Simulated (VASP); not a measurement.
# TeO, zero-field splitting by spin-spin coupling: which settings are enough?

TeO, molecule in box, 2 atoms in the cell. PBE, spin-spin zero-field splitting; PAW potentials Te, O (PBE set). VASP 6.6.1.

Wanted: D within 1 %.

Spin moment (muB): 2.

The series start from PRECFOCK: Accurate; Cutoff (eV): 430; Vacuum (Å): 8. Each series keeps the choices made before it, and each single choice may use up half of a tolerance. Times cover all steps of a run.

## PRECFOCK

| PRECFOCK | D (MHz) | Time (s) |
|---|---|---|
| Accurate | 1.591e4 | 45 |
| Normal | 1.591e4 | 43 |
| Fast | 1.595e4 | 43 |

Chosen: Accurate; no other choice that stays within half of the tolerance saves 30 % of the time.

## Cutoff (eV)

| Cutoff (eV) | D (MHz) | Time (s) |
|---|---|---|
| 300 | 1.458e4 | 28 |
| 360 | 1.548e4 | 35 |
| 430 | 1.591e4 | 45 |
| 520 | 1.604e4 | 55 |
| 700 (reference) | 1.603e4 | 78 |

Chosen: 520, the loosest value from which every tighter one stays within half of the tolerance.

## Vacuum (Å)

| Vacuum (Å) | D (MHz) | Time (s) |
|---|---|---|
| 6 | 1.609e4 | 24 |
| 8 | 1.604e4 | 55 |
| 10 | 1.598e4 | 134 |
| 12 | 1.596e4 | 222 |
| 15 (reference) | 1.595e4 | 468 |

Chosen: 10.

## All choices together

| Input | D (MHz) | Time (s) |
|---|---|---|
| default cutoff and precision without LASPH, at the starting vacuum (naive) | 1.565e4 | 16 |
| chosen settings | 1.598e4 | 134 |
| reference settings throughout | 1.595e4 | 734 |

The tolerance is met.

## The input

INCAR.step1:
```
PREC = Accurate
ENCUT = 520
EDIFF = 1E-6
NELM = 200
ALGO = Normal
ISMEAR = 0
SIGMA = 0.01
LREAL = False
LASPH = True
LMAXMIX = 4
LORBIT = 11
LWAVE = True
LCHARG = False
GGA = PE
ISYM = 0
ISPIN = 2
NUPDOWN = 2
MAGMOM = 1 1
NBANDS = 12
IBRION = 2
NSW = 40
EDIFFG = -0.01
```

INCAR.step2:
```
PREC = Accurate
ENCUT = 520
EDIFF = 1E-7
NELM = 200
ALGO = Normal
ISMEAR = 0
SIGMA = 0.01
LREAL = False
LASPH = True
LMAXMIX = 4
LORBIT = 11
LWAVE = False
LCHARG = False
GGA = PE
ISYM = 3
ISPIN = 2
NUPDOWN = 2
MAGMOM = 1 1
NBANDS = 12
LDMATRIX = True
ISTART = 1
PRECFOCK = Accurate
```

KPOINTS:
```
k-points
0
Gamma
  1 1 1
```

POSCAR.step1:
```
TeO
1.0
   10.0000000000      0.0000000000      0.0000000000
    0.0000000000     10.3000000000      0.0000000000
    0.0000000000      0.0000000000     12.4300000000
Te O
1 1
Direct
    0.5000000000      0.5000000000      0.4263877700
    0.5000000000      0.5000000000      0.5736122300
```

Commands (each step's output is kept before the next begins):
```
cat potpaw_PBE.64/Te/POTCAR potpaw_PBE.64/O/POTCAR > POTCAR
cp INCAR.step1 INCAR
cp POSCAR.step1 POSCAR
mpirun -np 4 vasp_std > vasp.out
cp CONTCAR POSCAR
cp INCAR.step2 INCAR
mpirun -np 4 vasp_std > vasp.out
```

Limits: The spin-orbit part of D isn't included, and with heavy atoms it is far larger than this; images across the vacuum add a share that falls as the box grows.

The chosen input took VASP 6.6.1 134 s on 4 cores (AMD EPYC 9R14 (Zen 4)), a shared host.
